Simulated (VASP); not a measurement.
Here is the system:

```
CSi
1.0
    5.05188     0.00000     0.00000
    0.00000     5.32952     0.00000
    0.00000     0.00000    24.21640
Si C
12 12
Direct
  0.01768   0.88419   0.64997
  0.51768   0.61581   0.64997
  0.99731   0.41601   0.59725
  0.49731   0.08399   0.59725
  0.00066   0.91562   0.53150
  0.50066   0.58438   0.53150
  0.00066   0.41562   0.46850
  0.50066   0.08438   0.46850
  0.99731   0.91601   0.40275
  0.49731   0.58399   0.40275
  0.01768   0.38419   0.35003
  0.51768   0.11581   0.35003
  0.36161   0.91443   0.65768
  0.86161   0.58557   0.65768
  0.37128   0.41377   0.59592
  0.87128   0.08623   0.59592
  0.37647   0.91826   0.53185
  0.87647   0.58174   0.53185
  0.37647   0.41826   0.46815
  0.87647   0.08174   0.46815
  0.37128   0.91377   0.40408
  0.87128   0.58623   0.40408
  0.36161   0.41443   0.34232
  0.86161   0.08557   0.34232
```

All values below come from PBEsol GGA, VASP's PBE PAW potentials (set 64) (plane waves; VASP). Settings: PREC = Normal, LREAL = Auto, 450 eV cut-off, 4×4×1 Γ-centred mesh, Gaussian smearing of 0.050 eV, potentials Si C.

Q: What does the run give for the energy per atom (σ→0)?

A: 
The energy per atom (σ→0) is -7.563 eV/atom.

Total energies compare only between runs with the same potentials, cut-off and functional.

The cell is a thin slab with vacuum, built from SiC (wurtzite, the rare 2H polytype): (110) face.
